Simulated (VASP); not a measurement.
# LuPd (Pm-3m) in VASP: a series of runs

Runs on LuPd. Level: LDA. Tasks: electric field gradients.

Program: VASP 6.6.1. These are calculated values, not measurements. Logs are shortened: lines on timing, memory, paths and dates and some standing lists are left out, and cuts for length are marked.

**1. The cell of the first run**

Symmetry: Pm-3m, No. 221, cubic system. Conventional cell: a = 3.032 Å, b = 3.032 Å, c = 3.032 Å, α = 90.00°, β = 90.00°, γ = 90.00°. Lu (site symmetry m-3m) has 8 Pd at 2.63 Å and 6 Lu at 3.03 Å within 3.5 Å. Pd (site symmetry m-3m) has 8 Lu at 2.63 Å and 6 Pd at 3.03 Å within 3.5 Å.

**2. Electric field gradients, LDA (13.94 Å³/atom)**

The input, INCAR:

```
PREC     = Accurate       # precision mode
ENCUT    = 520            # plane-wave cutoff, eV
EDIFF    = 1E-8           # SCF threshold, eV
ISMEAR   = -1             # smearing method
SIGMA    = 0.05           # smearing width, eV
LREAL    = F              # projectors in reciprocal space
LASPH    = T              # aspherical terms in the spheres
NELM     = 100            # most SCF steps
ALGO     = Normal         # electronic algorithm
ISIF     = 2              # what is computed and relaxed
LWAVE    = F              # write WAVECAR
LCHARG   = F              # write CHGCAR
GGA      = CA             # functional
LEFG     = T            
NBANDS   = 24             # bands
```

The input, KPOINTS:

```
regular mesh
0
Gamma
  11 11 11
```

The input, POSCAR:

```
LuPd
1.0
    3.0321921660      0.0000000000      0.0000000000
    0.0000000000      3.0321921660      0.0000000000
    0.0000000000      0.0000000000      3.0321921660
Lu Pd
1 1
Direct
    0.0000000000      0.0000000000      0.0000000000
    0.5000000000      0.5000000000      0.5000000000
```

Potentials or basis: VASP PAW PBE potentials, release 64 (Lu, Pd).

The run is started by

```console
$ cat potpaw_PBE.64/Lu/POTCAR potpaw_PBE.64/Pd/POTCAR > POTCAR
$ mpirun -np 1 vasp_std > vasp.out
```

OUTCAR:

```text
PREC = Accurate
   ENCUT = 520
   EDIFF = 1E-8
   ISMEAR = -1
   LREAL = F
   LASPH = T
   NELM = 100
   ISIF = 2
   GGA = CA

 ion  position               nearest neighbor table
   1  0.000  0.000  0.000-   2 2.63   2 2.63   2 2.63   2 2.63   2 2.63   2 2.63   2 2.63   2 2.63

   2  0.500  0.500  0.500-   1 2.63   1 2.63   1 2.63   1 2.63   1 2.63   1 2.63   1 2.63   1 2.63

  LATTYP: Found a simple cubic cell.
 ALAT       =     3.0321921660

  Lattice vectors:

 A1 = (   3.0321921660,   0.0000000000,   0.0000000000)
 A2 = (   0.0000000000,   3.0321921660,   0.0000000000)
 A3 = (   0.0000000000,   0.0000000000,   3.0321921660)

Analysis of symmetry for initial positions (statically):
=====================================================================
 Subroutine PRICEL returns:
 Original cell was already a primitive cell.

 Routine SETGRP: Setting up the symmetry group for a
 simple cubic supercell.

 Subroutine GETGRP returns: Found 48 space group operations
 (whereof 48 operations were pure point group operations)
 out of a pool of 48 trial point group operations.

The static configuration has the point symmetry O_h .

Analysis of symmetry for dynamics (positions and initial velocities):
=====================================================================
 Subroutine PRICEL returns:
 Original cell was already a primitive cell.

 Routine SETGRP: Setting up the symmetry group for a
 simple cubic supercell.

 Subroutine GETGRP returns: Found 48 space group operations
 (whereof 48 operations were pure point group operations)
 out of a pool of 48 trial point group operations.

The dynamic configuration has the point symmetry O_h .

 Subroutine INISYM returns: Found 48 space group operations
 (whereof 48 operations are pure point group operations),
 and found     1 'primitive' translations

----------------------------------------------------------------------------------------

                                     Primitive cell

  volume of cell :      27.8785

  direct lattice vectors                    reciprocal lattice vectors
     3.032192166  0.000000000  0.000000000     0.329794401  0.000000000  0.000000000
     0.000000000  3.032192166  0.000000000     0.000000000  0.329794401  0.000000000
     0.000000000  0.000000000  3.032192166     0.000000000  0.000000000  0.329794401
[... 121 lines left out ...]

 number of electron      35.0000007 magnetization

 Free energy of the ion-electron system (eV)
  ---------------------------------------------------
  ext. energy  EPLUGINS =         0.00000000
  ---------------------------------------------------
  free energy    TOTEN  =       -11.86713180 eV

  energy without entropy =      -11.86285829  energy(sigma->0) =      -11.86499505

 E-fermi :   9.4636     XC(G=0): -14.6146

 val. band max:        9.3226523089   @ k =   0.4545   0.0000   0.0000
 cond. band min:       9.4992694403   @ k =   0.4545   0.3636   0.2727
 fundamental gap:      0.1766171314
 Fermi energy:         9.4636080810

 k-point     1 :       0.0000    0.0000    0.0000
  band No.  band energies     occupation
      1     -46.2353      2.00000
      2     -16.8819      2.00000
      3     -16.8819      2.00000
      4     -16.8819      2.00000
      5       0.5639      2.00000
      6       2.0853      2.00000
[... 637 lines left out ...]
     23      18.2770      0.00000
     24      23.3089      0.00000

 [... further k-points ...]

------------------------ aborting loop because EDIFF is reached ----------------------------------------

  FORCE on cell =-STRESS in cart. coord.  units (eV):
  Direction    XX          YY          ZZ          XY          YZ          ZX
  --------------------------------------------------------------------------------------
  -------------------------------------------------------------------------------------
  Total       12.3461844     12.3461844     12.3461844      0.0000000      0.0000000      0.0000000
  in kB      709.5339478    709.5339478    709.5339478      0.0000000      0.0000000      0.0000000
  external PRESSURE =     709.5339478 kB  Pullay stress =       0.0000000 kB

 VOLUME and BASIS-vectors are now :
 -----------------------------------------------------------------------------
  energy-cutoff  :      520.00
  volume of cell :       27.88
      direct lattice vectors                 reciprocal lattice vectors
     3.032192166  0.000000000  0.000000000     0.329794401  0.000000000  0.000000000
     0.000000000  3.032192166  0.000000000     0.000000000  0.329794401  0.000000000
     0.000000000  0.000000000  3.032192166     0.000000000  0.000000000  0.329794401

 POSITION                                       TOTAL-FORCE (eV/Angst)
 -----------------------------------------------------------------------------------
      0.00000      0.00000      0.00000         0.000000      0.000000      0.000000
      1.51610      1.51610      1.51610         0.000000      0.000000      0.000000
 -----------------------------------------------------------------------------------
    total drift:                                0.000000      0.000000      0.000000

  FREE ENERGIE OF THE ION-ELECTRON SYSTEM (eV)
  ---------------------------------------------------
  free  energy   TOTEN  =       -11.8671318013 eV

  energy  without entropy=      -11.8628582910  energy(sigma->0) =      -11.86499505

 Electric field gradients (V/A^2)
---------------------------------------------------------------------
 ion       V_xx      V_yy      V_zz      V_xy      V_xz      V_yz
---------------------------------------------------------------------
   1      -0.000    -0.000     0.000    -0.000     0.000    -0.000
   2       0.000     0.000     0.000    -0.000     0.000     0.000
---------------------------------------------------------------------

 Electric field gradients after diagonalization (V/A^2)
 (convention: |V_zz| > |V_xx| > |V_yy|)
----------------------------------------------------------------------
 ion       V_xx      V_yy      V_zz     asymmetry (V_yy - V_xx)/ V_zz
----------------------------------------------------------------------
   1       0.000    -0.000    -0.000       1.495
   2       0.000     0.000     0.000      -0.105
----------------------------------------------------------------------

           NMR quadrupolar parameters

 Cq : quadrupolar parameter    Cq=e*Q*V_zz/h
 eta: asymmetry parameters     (V_yy - V_xx)/ V_zz
 Q  : nuclear electric quadrupole moment in mb (millibarn)
----------------------------------------------------------------------
 ion       Cq(MHz)       eta       Q (mb)
----------------------------------------------------------------------
   1      -0.000       1.495       1.000
   2       0.000      -0.105       1.000
----------------------------------------------------------------------
```

OSZICAR:

```text
N       E                     dE             d eps       ncg     rms          rms(c)
DAV:   1     0.168092319424E+03    0.16809E+03   -0.14450E+04  3536   0.489E+03
DAV:   2    -0.956436122833E+00   -0.16905E+03   -0.16075E+03  3104   0.517E+02
DAV:   3    -0.125898628867E+02   -0.11633E+02   -0.11457E+02  3088   0.937E+01
DAV:   4    -0.129790855694E+02   -0.38922E+00   -0.38845E+00  3624   0.157E+01
DAV:   5    -0.129898529088E+02   -0.10767E-01   -0.10766E-01  3504   0.257E+00    0.139E+01
DAV:   6    -0.120829164414E+02    0.90694E+00   -0.38942E+00  3568   0.253E+01    0.439E+00
DAV:   7    -0.119046806353E+02    0.17824E+00   -0.49249E-01  4416   0.332E+01    0.324E+00
DAV:   8    -0.118708921789E+02    0.33788E-01   -0.74067E-02  4376   0.749E+00    0.122E+00
DAV:   9    -0.118669207832E+02    0.39714E-02   -0.13519E-02  4520   0.284E+00    0.233E-01
DAV:  10    -0.118671642066E+02   -0.24342E-03   -0.18312E-03  3592   0.612E-01    0.515E-02
DAV:  11    -0.118671322421E+02    0.31965E-04   -0.10671E-04  4312   0.414E-01    0.984E-03
DAV:  12    -0.118671318989E+02    0.34327E-06   -0.12545E-05  3784   0.283E-02    0.664E-03
DAV:  13    -0.118671317914E+02    0.10750E-06   -0.10802E-06  4176   0.377E-02    0.632E-04
DAV:  14    -0.118671318028E+02   -0.11391E-07   -0.11038E-07  4024   0.395E-03    0.189E-04
DAV:  15    -0.118671318013E+02    0.14224E-08   -0.23382E-09  2120   0.100E-03
   1 F= -.11867132E+02 E0= -.11864995E+02  d E =-.427351E-02
```

Run time: 24 s. Hardware: 1 thread of Intel Xeon Platinum 8259CL at 2.50GHz (Skylake/Cascade Lake), shared host; peak memory 0.17 GiB.

Results:

```
Free energy                             : -11.8671 eV
Pressure                                : 71.0 GPa
Band gap on the k mesh                  : zero (an odd number of electrons rules out a gap without spin polarisation)
Largest electric field gradient by atom : zero within the noise of the run
```

Caveat: the cell stands under pressure; the PAW data sets were made with another functional, which shifts forces and pressure a little; spin-orbit coupling is left out, which moves the levels of the heavy elements.

**3. Electric field gradients, LDA (14.93 Å³/atom)**

This run uses another cell than the first one, of 14.93 Å³/atom.

The input, INCAR:

```
PREC     = Accurate       # precision mode
ENCUT    = 520            # plane-wave cutoff, eV
EDIFF    = 1E-8           # SCF threshold, eV
ISMEAR   = -1             # smearing method
SIGMA    = 0.05           # smearing width, eV
LREAL    = False          # projectors in reciprocal space
LASPH    = True           # aspherical terms in the spheres
NELM     = 60             # most SCF steps
ALGO     = Normal         # electronic algorithm
ISIF     = 2              # what is computed and relaxed
LWAVE    = False          # write WAVECAR
LCHARG   = False          # write CHGCAR
GGA      = CA             # functional
LEFG     = True         
NBANDS   = 24             # bands
```

The input, KPOINTS:

```
Automatic mesh
0
Gamma
  11 11 11
```

The input, POSCAR:

```
LuPd
1.0
    3.1027334123      0.0000000000      0.0000000000
    0.0000000000      3.1027334123      0.0000000000
    0.0000000000      0.0000000000      3.1027334123
Lu Pd
1 1
Direct
    0.0000000000      0.0000000000      0.0000000000
    0.5000000000      0.5000000000      0.5000000000
```

Potentials or basis: VASP PAW PBE potentials, release 64 (Lu, Pd).

The run is started by

```console
$ cat potpaw_PBE.64/Lu/POTCAR potpaw_PBE.64/Pd/POTCAR > POTCAR
$ mpirun -np 1 vasp_std > vasp.out
```

OUTCAR:

```text
PREC = Accurate
   ENCUT = 520
   EDIFF = 1E-8
   ISMEAR = -1
   LREAL = False
   LASPH = True
   NELM = 60
   ISIF = 2
   GGA = CA

 ion  position               nearest neighbor table
   1  0.000  0.000  0.000-   2 2.69   2 2.69   2 2.69   2 2.69   2 2.69   2 2.69   2 2.69   2 2.69

   2  0.500  0.500  0.500-   1 2.69   1 2.69   1 2.69   1 2.69   1 2.69   1 2.69   1 2.69   1 2.69

  LATTYP: Found a simple cubic cell.
 ALAT       =     3.1027334123

  Lattice vectors:

 A1 = (   3.1027334123,   0.0000000000,   0.0000000000)
 A2 = (   0.0000000000,   3.1027334123,   0.0000000000)
 A3 = (   0.0000000000,   0.0000000000,   3.1027334123)

Analysis of symmetry for initial positions (statically):
=====================================================================
 Subroutine PRICEL returns:
 Original cell was already a primitive cell.

 Routine SETGRP: Setting up the symmetry group for a
 simple cubic supercell.

 Subroutine GETGRP returns: Found 48 space group operations
 (whereof 48 operations were pure point group operations)
 out of a pool of 48 trial point group operations.

The static configuration has the point symmetry O_h .

Analysis of symmetry for dynamics (positions and initial velocities):
=====================================================================
 Subroutine PRICEL returns:
 Original cell was already a primitive cell.

 Routine SETGRP: Setting up the symmetry group for a
 simple cubic supercell.

 Subroutine GETGRP returns: Found 48 space group operations
 (whereof 48 operations were pure point group operations)
[... 155 lines left out ...]
 Fermi energy:         8.6809157486

 k-point     1 :       0.0000    0.0000    0.0000
  band No.  band energies     occupation
      1     -47.0710      2.00000
      2     -17.7559      2.00000
      3     -17.7559      2.00000
      4     -17.7559      2.00000
      5       0.0349      2.00000
      6       1.8656      2.00000
[... 637 lines left out ...]
     23      16.8961      0.00000
     24      21.6451      0.00000

 [... further k-points ...]

------------------------ aborting loop because EDIFF is reached ----------------------------------------

  FORCE on cell =-STRESS in cart. coord.  units (eV):
  Direction    XX          YY          ZZ          XY          YZ          ZX
  --------------------------------------------------------------------------------------
  -------------------------------------------------------------------------------------
  Total        8.7470235      8.7470235      8.7470235      0.0000000      0.0000000     -0.0000000
  in kB      469.1778373    469.1778373    469.1778373      0.0000000      0.0000000     -0.0000000
  external PRESSURE =     469.1778373 kB  Pullay stress =       0.0000000 kB

 VOLUME and BASIS-vectors are now :
 -----------------------------------------------------------------------------
  energy-cutoff  :      520.00
  volume of cell :       29.87
      direct lattice vectors                 reciprocal lattice vectors
     3.102733412  0.000000000  0.000000000     0.322296462  0.000000000  0.000000000
     0.000000000  3.102733412  0.000000000     0.000000000  0.322296462  0.000000000
     0.000000000  0.000000000  3.102733412     0.000000000  0.000000000  0.322296462

 POSITION                                       TOTAL-FORCE (eV/Angst)
 -----------------------------------------------------------------------------------
      0.00000      0.00000      0.00000         0.000000      0.000000      0.000000
      1.55137      1.55137      1.55137         0.000000      0.000000      0.000000
 -----------------------------------------------------------------------------------
    total drift:                                0.000000      0.000000     -0.000000

  FREE ENERGIE OF THE ION-ELECTRON SYSTEM (eV)
  ---------------------------------------------------
  free  energy   TOTEN  =       -12.5922088050 eV

  energy  without entropy=      -12.5839129644  energy(sigma->0) =      -12.58806088

 Electric field gradients (V/A^2)
---------------------------------------------------------------------
 ion       V_xx      V_yy      V_zz      V_xy      V_xz      V_yz
---------------------------------------------------------------------
   1      -0.000    -0.000    -0.000    -0.000    -0.000    -0.000
   2      -0.000    -0.000    -0.000     0.000    -0.000    -0.000
---------------------------------------------------------------------

 Electric field gradients after diagonalization (V/A^2)
 (convention: |V_zz| > |V_xx| > |V_yy|)
----------------------------------------------------------------------
 ion       V_xx      V_yy      V_zz     asymmetry (V_yy - V_xx)/ V_zz
----------------------------------------------------------------------
   1      -0.000    -0.000    -0.000      -0.405
   2      -0.000    -0.000    -0.000      -0.531
----------------------------------------------------------------------

           NMR quadrupolar parameters

 Cq : quadrupolar parameter    Cq=e*Q*V_zz/h
 eta: asymmetry parameters     (V_yy - V_xx)/ V_zz
 Q  : nuclear electric quadrupole moment in mb (millibarn)
----------------------------------------------------------------------
 ion       Cq(MHz)       eta       Q (mb)
----------------------------------------------------------------------
   1      -0.000      -0.405       1.000
   2      -0.000      -0.531       1.000
----------------------------------------------------------------------
```

OSZICAR:

```text
N       E                     dE             d eps       ncg     rms          rms(c)
DAV:   1     0.163469020501E+03    0.16347E+03   -0.14570E+04  3640   0.489E+03
DAV:   2    -0.227619571241E+01   -0.16575E+03   -0.15743E+03  3112   0.505E+02
DAV:   3    -0.132500397419E+02   -0.10974E+02   -0.10788E+02  3048   0.902E+01
DAV:   4    -0.136334791840E+02   -0.38344E+00   -0.38271E+00  3752   0.154E+01
DAV:   5    -0.136437938078E+02   -0.10315E-01   -0.10314E-01  3392   0.243E+00    0.119E+01
DAV:   6    -0.128303086962E+02    0.81349E+00   -0.40288E+00  3704   0.257E+01    0.378E+00
DAV:   7    -0.126282604705E+02    0.20205E+00   -0.52396E-01  4360   0.350E+01    0.264E+00
DAV:   8    -0.125967358262E+02    0.31525E-01   -0.84096E-02  4376   0.561E+00    0.995E-01
DAV:   9    -0.125919616331E+02    0.47742E-02   -0.12935E-02  4480   0.330E+00    0.197E-01
DAV:  10    -0.125922942142E+02   -0.33258E-03   -0.22746E-03  3888   0.949E-01    0.806E-02
DAV:  11    -0.125922081476E+02    0.86067E-04   -0.25336E-04  4336   0.652E-01    0.116E-02
DAV:  12    -0.125922092353E+02   -0.10876E-05   -0.25921E-05  3024   0.371E-02    0.801E-03
DAV:  13    -0.125922087750E+02    0.46022E-06   -0.24245E-06  4416   0.491E-02    0.106E-03
DAV:  14    -0.125922088045E+02   -0.29482E-07   -0.23714E-07  4024   0.720E-03    0.652E-04
DAV:  15    -0.125922088050E+02   -0.45475E-09   -0.50398E-09  2360   0.270E-03
   1 F= -.12592209E+02 E0= -.12588061E+02  d E =-.829584E-02
```

stdout:

```text
POSCAR found type information on POSCAR LuPd
 POSCAR found :  2 types and       2 ions
 scaLAPACK will be used
 -----------------------------------------------------------------------------
|                                                                             |
|                                                                             |
|     You enforced a specific xc type in the INCAR file but a different       |
|     I HOPE YOU KNOW WHAT YOU ARE DOING!                                     |
|                                                                             |
 -----------------------------------------------------------------------------

 LDA part: xc-table for (Slater(with rela. corr.)+CA(PZ))
 , standard interpolation
 POSCAR, INCAR and KPOINTS ok, starting setup
 FFT: planning ... GRIDC
 FFT: planning ... GRID_SOFT
 FFT: planning ... GRID
 WAVECAR not read
 entering main loop
ion   1

ion   2
```

Wall time 30 s (1 thread of Intel Xeon Platinum 8259CL at 2.50GHz (Skylake/Cascade Lake), shared host); peak memory 0.16 GiB.

Results:

| Quantity | Value |
| --- | --- |
| Free energy | -12.5922 eV |
| Pressure | 46.9 GPa |
| Band gap on the k mesh | zero (an odd number of electrons rules out a gap without spin polarisation) |
| Largest electric field gradient by atom | zero within the noise of the run |

Caveat: the cell stands under pressure; the PAW data sets were made with another functional, which shifts forces and pressure a little; spin-orbit coupling is left out, which moves the levels of the heavy elements.

[end of part 1 of 2]

The gap in the log of VASP goes by the Fermi energy; the results here count the filled bands.